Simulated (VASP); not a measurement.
Computed with optB86b-vdW, VASP's PBE PAW potentials (set 64) (plane waves; VASP).

VASP input:

KPOINTS:
```
Automatic mesh
0
Gamma
12 12 7
0 0 0
```

**INCAR**
```
SYSTEM=Mg
PREC=Accurate; ENCUT=520; LREAL=F
LASPH=T
EDIFF=1E-6; NELM=100; ALGO=Normal
ISMEAR=1; SIGMA=0.1
GGA=MK; LUSE_VDW=T; AGGAC=0.0
PARAM1=0.1234; PARAM2=1.0
IBRION=2; NSW=60; ISIF=3
EDIFFG=-0.01
LWAVE=F; LCHARG=F
```

### POSCAR
```
Mg
1
    1.5984604282    -2.7686151238    -0.0000000000
    1.5984604282     2.7686151238    -0.0000000000
    0.0000000000     0.0000000000     5.0971342073
Mg
2
Direct
  0.3333330000   0.6666670000   0.2500000000
  0.6666670000   0.3333330000   0.7500000000
```

POTCAR, in this order: Mg (PBE.64 set). Program: vasp_std.

Output of the run:

**OSZICAR**
```
       N       E                     dE             d eps       ncg     rms          rms(c)
DAV:   1     0.265393444692E+01    0.26539E+01   -0.13058E+03   912   0.472E+02
DAV:   2    -0.148073324524E+00   -0.28020E+01   -0.27432E+01  1236   0.290E+01
DAV:   3    -0.167770830364E+00   -0.19698E-01   -0.19660E-01  1350   0.320E+00
DAV:   4    -0.167827305244E+00   -0.56475E-04   -0.56475E-04  1230   0.142E-01
DAV:   5    -0.167827514991E+00   -0.20975E-06   -0.20988E-06  1296   0.701E-03    0.926E-01
DAV:   6    -0.175875873589E+00   -0.80484E-02   -0.24431E-03  1116   0.459E-01    0.606E-01
DAV:   7    -0.180910458551E+00   -0.50346E-02   -0.79254E-03  1026   0.912E-01    0.379E-02
DAV:   8    -0.180925914051E+00   -0.15456E-04   -0.31101E-05  1338   0.505E-02    0.918E-03
DAV:   9    -0.180928405469E+00   -0.24914E-05   -0.31388E-06  1152   0.191E-02    0.125E-03
DAV:  10    -0.180928545775E+00   -0.14031E-06   -0.91781E-08   690   0.309E-03
   1 F= -.18092855E+00 E0= -.18111255E+00  d E =-.180929E+00
```

### OUTCAR
```
------------------------ aborting loop because EDIFF is reached ----------------------------------------
  FORCE on cell =-STRESS in cart. coord.  units (eV):
  Direction    XX          YY          ZZ          XY          YZ          ZX
  --------------------------------------------------------------------------------------
  Total        0.0174130      0.0174130      0.0096117      0.0000000     -0.0000000     -0.0000000
  in kB        0.6183905      0.6183907      0.3413440      0.0000000     -0.0000000     -0.0000000
  external PRESSURE =       0.5260417 kB  Pullay stress =       0.0000000 kB
  volume of cell :       45.11
      direct lattice vectors                 reciprocal lattice vectors
     1.598460428 -2.768615124  0.000000000     0.312800987 -0.180595705  0.000000000
     1.598460428  2.768615124  0.000000000     0.312800987  0.180595705  0.000000000
     0.000000000  0.000000000  5.097134207     0.000000000  0.000000000  0.196188674
 POSITION                                       TOTAL-FORCE (eV/Angst)
 -----------------------------------------------------------------------------------
      1.59846      0.92287      1.27428        -0.000000      0.000000      0.000000
      1.59846     -0.92287      3.82285         0.000000     -0.000000      0.000000
 -----------------------------------------------------------------------------------
    total drift:                               -0.000000     -0.000006      0.000001
  FREE ENERGIE OF THE ION-ELECTRON SYSTEM (eV)
  ---------------------------------------------------
  free  energy   TOTEN  =        -0.1809285458 eV

  energy  without entropy=       -0.1814805692  energy(sigma->0) =       -0.18111255

 reached required accuracy - stopping structural energy minimisation
```
(Selected blocks of OUTCAR.)

The compound is Mg in the hcp structure. It was relaxed first. The start is the result of an earlier pass.
